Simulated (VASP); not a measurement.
Computed with PBE GGA, VASP's PBE PAW potentials (set 64) (plane waves; VASP).

The input files of a VASP run:

File KPOINTS:
```
Automatic mesh
0
Gamma
4 4 4
0 0 0
```

**INCAR**
```
LWAVE=.TRUE.
SIGMA=0.05   ! width (eV)
LCHARG=.FALSE.
ENCUT=400   ! plane-wave cut-off (eV)
SYSTEM=Sn5Ge3
ISMEAR=0   ! Gaussian
NELM=100   ! most electronic steps
ALGO=Normal
LMAXMIX=4   ! l cut-off of mixed one-centre charges
GGA=PE   ! PBE
LASPH=.TRUE.
EDIFF=1E-6   ! SCF stop (eV)
LREAL=.FALSE.   ! projection in real space or not
PREC=Accurate
```

POSCAR:
```
Sn5Ge3
1
    6.3152612881    -0.0091726134     0.0000000000
   -0.0091726134     6.3152612881     0.0000000000
    0.0000000000     0.0000000000     6.3475385594
Sn Ge
5 3
Direct
  0.0000000000   0.0000000000   0.9831526080
  0.2412278161   0.2587721839   0.2591284717
  0.5000000000   0.5000000000   0.9831526080
  0.7587721839   0.7412278161   0.2591284717
  0.5000000000   0.0000000000   0.5155147278
  0.7587426332   0.2587426332   0.7418913292
  0.0000000000   0.5000000000   0.5161404543
  0.2412573668   0.7412573668   0.7418913292
```

POTCAR, in this order: Sn_d Ge_d (PBE.64 set). Program: vasp_std.

What VASP printed:

File OUTCAR:
```
 ion  position               nearest neighbor table
   1  0.000  0.000  0.983-   6 2.71   8 2.71   2 2.84   4 2.84
   2  0.241  0.259  0.259-   7 2.70   5 2.83   1 2.84   3 2.84
   3  0.500  0.500  0.983-   6 2.71   8 2.71   2 2.84   4 2.84
   4  0.759  0.741  0.259-   7 2.70   5 2.83   1 2.84   3 2.84
   5  0.500  0.000  0.516-   6 2.72   8 2.72   2 2.83   4 2.83
   6  0.759  0.259  0.742-   7 2.59   3 2.71   1 2.71   5 2.72
   7  0.000  0.500  0.516-   6 2.59   8 2.59   2 2.70   4 2.70
   8  0.241  0.741  0.742-   7 2.59   3 2.71   1 2.71   5 2.72
  LATTYP: Found a base centered orthorhombic cell.
 ALAT       =     8.9181561293
 B/A-ratio  =     1.0029091292
 C/A-ratio  =     0.7117545900
 Subroutine PRICEL returns:
 Original cell was already a primitive cell.
 Subroutine GETGRP returns: Found  4 space group operations
The static configuration has the point symmetry C_2 .
 The point group associated with its full space group is C_2v.
The dynamic configuration has the point symmetry C_2 .
 Subroutine INISYM returns: Found  4 space group operations
 Subroutine IBZKPT returns following result:
 Found     21 irreducible k-points:

 Following reciprocal coordinates:
            Coordinates               Weight
  0.000000  0.000000  0.000000      1.000000
  0.250000  0.000000  0.000000      4.000000
  0.500000  0.000000  0.000000      2.000000
  0.250000  0.250000  0.000000      2.000000
  0.500000  0.250000  0.000000      4.000000
 -0.250000  0.250000  0.000000      2.000000
  0.500000  0.500000  0.000000      1.000000
  0.000000  0.000000  0.250000      2.000000
  0.250000  0.000000  0.250000      8.000000
  0.500000  0.000000  0.250000      4.000000
  0.250000  0.250000  0.250000      4.000000
  0.500000  0.250000  0.250000      8.000000
 -0.250000  0.250000  0.250000      4.000000
  0.500000  0.500000  0.250000      2.000000
  0.000000  0.000000  0.500000      1.000000
...
```

**OSZICAR**
```
       N       E                     dE             d eps       ncg     rms          rms(c)
DAV:   1     0.123791639741E+04    0.12379E+04   -0.47370E+04  3280   0.285E+03
DAV:   2     0.240387341598E+03   -0.99753E+03   -0.96582E+03  2814   0.837E+02
DAV:   3    -0.949430976034E+01   -0.24988E+03   -0.24186E+03  2990   0.264E+02
DAV:   4    -0.318466145522E+02   -0.22352E+02   -0.22030E+02  3173   0.882E+01
DAV:   5    -0.325776324436E+02   -0.73102E+00   -0.72899E+00  3144   0.172E+01    0.606E+00
DAV:   6    -0.324151129585E+02    0.16252E+00   -0.42758E-01  4603   0.497E+00    0.345E+00
DAV:   7    -0.323417798654E+02    0.73333E-01   -0.27860E-01  3174   0.363E+00    0.449E-01
DAV:   8    -0.323460628278E+02   -0.42830E-02   -0.32875E-02  3147   0.257E+00    0.196E-01
DAV:   9    -0.323483981173E+02   -0.23353E-02   -0.81065E-03  3452   0.820E-01    0.109E-01
DAV:  10    -0.323490869191E+02   -0.68880E-03   -0.11988E-03  3891   0.383E-01    0.469E-02
DAV:  11    -0.323493357161E+02   -0.24880E-03   -0.58448E-04  3632   0.205E-01    0.181E-02
DAV:  12    -0.323493579189E+02   -0.22203E-04   -0.60016E-05  3582   0.724E-02    0.675E-03
DAV:  13    -0.323493620478E+02   -0.41289E-05   -0.10931E-05  2733   0.265E-02    0.276E-03
DAV:  14    -0.323493634446E+02   -0.13968E-05   -0.17750E-06  2332   0.104E-02    0.124E-03
DAV:  15    -0.323493637381E+02   -0.29349E-06   -0.35109E-07  1746   0.937E-03
   1 F= -.32349364E+02 E0= -.32349229E+02  d E =-.269355E-03
```

**OUTCAR**
```
------------------------ aborting loop because EDIFF is reached ----------------------------------------
  FORCE on cell =-STRESS in cart. coord.  units (eV):
  Direction    XX          YY          ZZ          XY          YZ          ZX
  --------------------------------------------------------------------------------------
  Total       -0.0567618     -0.0567618     -0.1548085     -0.0782997      0.0000000      0.0000000
  in kB       -0.3592359     -0.3592359     -0.9797569     -0.4955453      0.0000000      0.0000000
  external PRESSURE =      -0.5660763 kB  Pullay stress =       0.0000000 kB
  volume of cell :      253.16
      direct lattice vectors                 reciprocal lattice vectors
     6.315261288 -0.009172613  0.000000000     0.158346910  0.000229991  0.000000000
    -0.009172613  6.315261288  0.000000000     0.000229991  0.158346910  0.000000000
     0.000000000  0.000000000  6.347538559     0.000000000  0.000000000  0.157541382
 POSITION                                       TOTAL-FORCE (eV/Angst)
 -----------------------------------------------------------------------------------
      0.00000      0.00000      6.24060         0.000000     -0.000000      0.019803
      1.52104      1.63200      1.64483         0.011384     -0.011384     -0.006882
      3.15304      3.15304      6.24060         0.000000     -0.000000      0.019803
      4.78505      4.67409      1.64483        -0.011384      0.011384     -0.006882
      3.15763     -0.00459      3.27225         0.000000     -0.000000     -0.023308
      4.78928      1.62707      4.70918        -0.005316     -0.005316      0.001773
     -0.00459      3.15763      3.27622         0.000000     -0.000000     -0.006082
      1.51680      4.67902      4.70918         0.005316      0.005316      0.001773
 -----------------------------------------------------------------------------------
    total drift:                                0.000001      0.000001     -0.000608
  FREE ENERGIE OF THE ION-ELECTRON SYSTEM (eV)
  ---------------------------------------------------
  free  energy   TOTEN  =       -32.3493637381 eV

  energy  without entropy=      -32.3490943827  energy(sigma->0) =      -32.34922906
```
(Selected blocks of OUTCAR.)
